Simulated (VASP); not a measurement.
```
CELL_PARAMETERS angstrom
      2.19954    -3.78120     0.00000
      2.19954     3.78120     0.00000
      0.00000     0.00000     5.96971
ATOMIC_POSITIONS crystal
  Te 0.00000 0.26300 0.66667
  Te 0.73700 0.73700 0.00000
  Te 0.27672 0.01372 0.33333
```

The base run (VASP): PBE GGA, plane waves, VASP's PBE PAW potentials (set 64). Run with 400 eV cut-off, 5×5×4 Γ-centred mesh, Gaussian smearing of 0.050 eV, potentials Te.

One setting is varied; ΔE counts from the most expensive setting. The base run took about 20 core-seconds. Times come from single runs on busy shared machines, so they are rough: good to a factor of about 2.

The pressure holds a Pulay error that falls with the cut-off, as the column shows.

```csv
setting,cost over the base run,electronic steps,ΔE (meV/atom),pressure (GPa)
ENCUT = 225,about 1/2,12,1.4,2.85
ENCUT = 250,about 1/2,12,0.5,2.88
ENCUT = 325,within a factor of 2,12,0.1,2.89
ENCUT = 375,within a factor of 2,12,0.2,2.89
base run,reference,12,0.1,2.89
ENCUT = 475,within a factor of 2,12,0.1,2.90
ENCUT = 575,within a factor of 2,12,0.0,2.90
ENCUT = 775,about 2 times,12,0.0,2.90
```

Left out are runs that failed, have no time on record or changed the cell.

The compound is Te in the trig structure. The cell was not relaxed at this level, it is distorted from the ideal structure.
